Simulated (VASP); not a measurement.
Calculation: LDA (Ceperley-Alder, Perdew-Zunger), VASP's LDA PAW potentials (set 64) (plane waves; VASP).

A VASP calculation is set up with these files.

KPOINTS:
```
Automatic
0
Gamma
 9 9 9
0 0 0
```

File POSCAR:
```
Mg2Sn
1
    0.0000000000     2.9876470308     2.9876470308
    2.9876470308     0.0000000000     2.9876470308
    2.9876470308     2.9876470308     0.0000000000
Mg Sn
2 1
Direct
  0.2500000000   0.2500000000   0.2500000000
  0.7500000000   0.7500000000   0.7500000000
  0.0000000000   0.0000000000   0.0000000000
```

INCAR:
```
# general
SYSTEM   =  Mg2Sn
PREC     =  Accurate
ENCUT    =  500
LREAL    =  .FALSE.
LASPH    =  .TRUE.

# electronic loop
EDIFF    =  1E-6
NELM     =  100
ALGO     =  Normal
LMAXMIX  =  4

# smearing
ISMEAR   =  1
SIGMA    =  0.1

# ions
IBRION   =  2
NSW      =  40
ISIF     =  3
EDIFFG   =  -0.02
PSTRESS  =  450

# output
LWAVE    =  .FALSE.
LCHARG   =  .FALSE.
```

POTCAR, in this order: Mg Sn_d (LDA.64 set). Program: vasp_std.

The resulting files:

### OUTCAR
```
 ion  position               nearest neighbor table
   1  0.250  0.250  0.250-   3 2.59   3 2.59   3 2.59   3 2.59   2 2.99   2 2.99   2 2.99   2 2.99
                             2 2.99   2 2.99
   2  0.750  0.750  0.750-   3 2.59   3 2.59   3 2.59   3 2.59   1 2.99   1 2.99   1 2.99   1 2.99
                             1 2.99   1 2.99
   3  0.000  0.000  0.000-   2 2.59   2 2.59   2 2.59   1 2.59   2 2.59   1 2.59   1 2.59   1 2.59
  LATTYP: Found a face centered cubic cell.
 ALAT       =     5.9752940616
 Subroutine PRICEL returns:
 Original cell was already a primitive cell.
 Subroutine GETGRP returns: Found 48 space group operations
The static configuration has the point symmetry O_h .
The dynamic configuration has the point symmetry O_h .
 Subroutine INISYM returns: Found 48 space group operations
 Subroutine IBZKPT returns following result:
 Found     35 irreducible k-points:

 Following reciprocal coordinates:
            Coordinates               Weight
  0.000000  0.000000  0.000000      1.000000
  0.111111  0.000000  0.000000      8.000000
  0.222222  0.000000  0.000000      8.000000
  0.333333  0.000000  0.000000      8.000000
  0.444444  0.000000  0.000000      8.000000
  0.111111  0.111111  0.000000      6.000000
  0.222222  0.111111  0.000000     24.000000
  0.333333  0.111111  0.000000     24.000000
  0.444444  0.111111  0.000000     24.000000
 -0.444444  0.111111  0.000000     24.000000
 -0.333333  0.111111  0.000000     24.000000
 -0.222222  0.111111  0.000000     24.000000
 -0.111111  0.111111  0.000000     12.000000
  0.222222  0.222222  0.000000      6.000000
  0.333333  0.222222  0.000000     24.000000
  0.444444  0.222222  0.000000     24.000000
 -0.444444  0.222222  0.000000     24.000000
 -0.333333  0.222222  0.000000     24.000000
 -0.222222  0.222222  0.000000     12.000000
  0.333333  0.333333  0.000000      6.000000
  0.444444  0.333333  0.000000     24.000000
 -0.444444  0.333333  0.000000     24.000000
 -0.333333  0.333333  0.000000     12.000000
  0.444444  0.444444  0.000000      6.000000
 -0.444444  0.444444  0.000000     12.000000
  0.333333  0.222222  0.111111     24.000000
  0.444444  0.222222  0.111111     48.000000
 -0.444444  0.222222  0.111111     48.000000
  0.444444  0.333333  0.111111     24.000000
 -0.444444  0.333333  0.111111     48.000000
 -0.333333  0.333333  0.111111     48.000000
 -0.222222  0.333333  0.111111     24.000000
 -0.444444  0.444444  0.111111     24.000000
 -0.333333  0.444444  0.111111     24.000000
 -0.333333  0.444444  0.222222     24.000000
   k-points           NKPTS =     35   k-points in BZ     NKDIM =     35   number of bands    NBANDS=     13
   number of dos      NEDOS =    301   number of ions     NIONS =      3
   total plane-waves  NPLWV =  32768
   dimension x,y,z NGX =    32 NGY =   32 NGZ =   32
   dimension x,y,z NGXF=    64 NGYF=   64 NGZF=   64
   ions per type =               2   1
   PREC   = accura    normal or accurate (medium, high low for compatibility)
   ISTART =      0    job   : 0-new  1-cont  2-samecut
   ICHARG =      2    charge: 1-file 2-atom 10-const
   ISPIN  =      1    spin polarized calculation?
   LNONCOLLINEAR =      F non collinear calculations
   LSORBIT =      F    spin-orbit coupling
   INIWAV =      1    electr: 0-lowe 1-rand  2-diag
   ENCUT  =  500.0 eV  36.75 Ry    6.06 a.u.   7.70  7.70  7.70*2*pi/ulx,y,z
   NELM   =    100;   NELMIN=  2; NELMDL= -5     # of ELM steps
   EDIFF  = 0.1E-05   stopping-criterion for ELM
   LREAL  =      F    real-space projection
   NLSPLINE    = F    spline interpolate recip. space projectors
   LMAXMIX     =    4 max onsite mixed and CHGCAR
   VOSKOWN=      0    Vosko Wilk Nusair interpolation
   EDIFFG = -.2E-01   stopping-criterion for IOM
...
```

**OSZICAR**
```
       N       E                     dE             d eps       ncg     rms          rms(c)
DAV:   1     0.989975896335E+02    0.98998E+02   -0.87542E+03   930   0.161E+03
DAV:   2    -0.856501327185E-01   -0.99083E+02   -0.96824E+02   930   0.348E+02
DAV:   3    -0.773527475056E+01   -0.76496E+01   -0.76150E+01  1160   0.894E+01
DAV:   4    -0.791590747150E+01   -0.18063E+00   -0.18059E+00  1073   0.153E+01
DAV:   5    -0.792267501870E+01   -0.67675E-02   -0.67675E-02  1245   0.278E+00    0.455E+00
DAV:   6    -0.761648132045E+01    0.30619E+00   -0.20766E-01  1070   0.239E+00    0.256E+00
DAV:   7    -0.750275881252E+01    0.11372E+00   -0.22342E-01  1005   0.387E+00    0.370E-01
DAV:   8    -0.750188615078E+01    0.87266E-03   -0.10702E-02  1110   0.116E+00    0.145E-01
DAV:   9    -0.750174697722E+01    0.13917E-03   -0.45615E-04  1159   0.259E-01    0.330E-02
DAV:  10    -0.750173317352E+01    0.13804E-04   -0.46043E-05  1115   0.872E-02    0.422E-03
DAV:  11    -0.750173306867E+01    0.10485E-06   -0.19666E-06  1052   0.185E-02
   1 F= 0.74785420E+01 E0= 0.74785471E+01  d E =0.747854E+01
       N       E                     dE             d eps       ncg     rms          rms(c)
DAV:   1    -0.161363432383E+02   -0.86346E+01   -0.17000E+02  1150   0.188E+02    0.209E+01
DAV:   2    -0.482735871627E+01    0.11309E+02   -0.26652E+01  1080   0.165E+02    0.662E+00
DAV:   3    -0.367282201770E+01    0.11545E+01   -0.14335E+00  1288   0.205E+01    0.234E+00
DAV:   4    -0.346429179950E+01    0.20853E+00   -0.21784E-01  1400   0.580E+00    0.366E-01
DAV:   5    -0.345880241529E+01    0.54894E-02   -0.17304E-02  1105   0.218E+00    0.257E-01
DAV:   6    -0.345592072954E+01    0.28817E-02   -0.32121E-03  1397   0.107E+00    0.687E-02
DAV:   7    -0.345592106331E+01   -0.33378E-06   -0.16099E-04  1240   0.139E-01    0.138E-02
DAV:   8    -0.345590464127E+01    0.16422E-04   -0.47240E-05  1120   0.121E-01    0.313E-03
DAV:   9    -0.345590445436E+01    0.18691E-06   -0.32403E-06   967   0.293E-02
   2 F= 0.81918751E+01 E0= 0.81918100E+01  d E =0.713333E+00
       N       E                     dE             d eps       ncg     rms          rms(c)
DAV:   1    -0.114533474967E+02   -0.79974E+01   -0.11280E+02  1130   0.249E+02    0.113E+01
DAV:   2    -0.749385259454E+01    0.39595E+01   -0.77576E+00  1100   0.474E+01    0.507E+00
DAV:   3    -0.663148438051E+01    0.86237E+00   -0.26491E+00  1216   0.269E+01    0.106E+00
DAV:   4    -0.658088564825E+01    0.50599E-01   -0.14537E-01  1095   0.505E+00    0.398E-01
DAV:   5    -0.657003869732E+01    0.10847E-01   -0.91433E-03  1366   0.143E+00    0.191E-01
DAV:   6    -0.656748125380E+01    0.25574E-02   -0.47664E-03  1105   0.126E+00    0.354E-02
DAV:   7    -0.656735216640E+01    0.12909E-03   -0.90685E-05  1323   0.150E-01    0.160E-02
DAV:   8    -0.656735006383E+01    0.21026E-05   -0.88638E-06  1141   0.492E-02    0.311E-03
DAV:   9    -0.656735005376E+01    0.10065E-07   -0.14813E-07   565   0.452E-03
   3 F= 0.72647523E+01 E0= 0.72649358E+01  d E =-.213790E+00
       N       E                     dE             d eps       ncg     rms          rms(c)
DAV:   1    -0.651460015720E+01    0.52750E-01   -0.54935E-02  1160   0.442E+00    0.287E-01
DAV:   2    -0.651214048918E+01    0.24597E-02   -0.45251E-03  1100   0.131E+00    0.119E-01
DAV:   3    -0.651168605377E+01    0.45444E-03   -0.10464E-03  1217   0.589E-01    0.282E-02
DAV:   4    -0.651165086502E+01    0.35189E-04   -0.57740E-05   985   0.797E-02    0.725E-03
DAV:   5    -0.651164728219E+01    0.35828E-05   -0.22692E-06  1025   0.163E-02    0.287E-03
DAV:   6    -0.651164611725E+01    0.11649E-05   -0.89066E-07   595   0.153E-02    0.579E-04
DAV:   7    -0.651164608364E+01    0.33613E-07   -0.10407E-07   470   0.314E-03
   4 F= 0.72640895E+01 E0= 0.72642761E+01  d E =-.214453E+00
```

### OUTCAR
```
------------------------ aborting loop because EDIFF is reached ----------------------------------------
  FORCE on cell =-STRESS in cart. coord.  units (eV):
  Direction    XX          YY          ZZ          XY          YZ          ZX
  --------------------------------------------------------------------------------------
  Total       13.7416545     13.7416545     13.7416545      0.0000000      0.0000000     -0.0000000
  in kB      448.8867019    448.8867019    448.8867019      0.0000000      0.0000000     -0.0000000
  external PRESSURE =      -1.1132981 kB  Pullay stress =     450.0000000 kB
  volume of cell :       49.05
      direct lattice vectors                 reciprocal lattice vectors
     0.000000000  2.905322119  2.905322119    -0.172097957  0.172097957  0.172097957
     2.905322119 -0.000000000  2.905322119     0.172097957 -0.172097957  0.172097957
     2.905322119  2.905322119 -0.000000000     0.172097957  0.172097957 -0.172097957
  FREE ENERGIE OF THE ION-ELECTRON SYSTEM (eV)
  ---------------------------------------------------
  free  energy   TOTEN  =        -6.5116460836 eV

  energy  without entropy=       -6.5110864166  energy(sigma->0) =       -6.51145953
  enthalpy is  TOTEN    =         7.2640895073 eV   P V=       13.7757355909

 reached required accuracy - stopping structural energy minimisation
```
(Selected blocks of OUTCAR.)

File CONTCAR:
```
Mg2Sn
   1.00000000000000
     0.0000000000000000    2.9053221186364464    2.9053221186364464
     2.9053221186364464   -0.0000000000000000    2.9053221186364464
     2.9053221186364464    2.9053221186364464   -0.0000000000000000
  Mg              Sn
     2     1
Direct
     0.2500000000000000    0.2500000000000000    0.2500000000000000
     0.7500000000000000    0.7500000000000000    0.7500000000000000
     0.0000000000000000    1.0000000000000000    1.0000000000000000
```

Energy and stress use the plane-wave basis of the starting cell.

The compound is Mg2Sn in the antifluorite structure. This run relaxes it under an external pressure of 45 GPa. Symmetry was kept, so distortions that lower it aren't found.
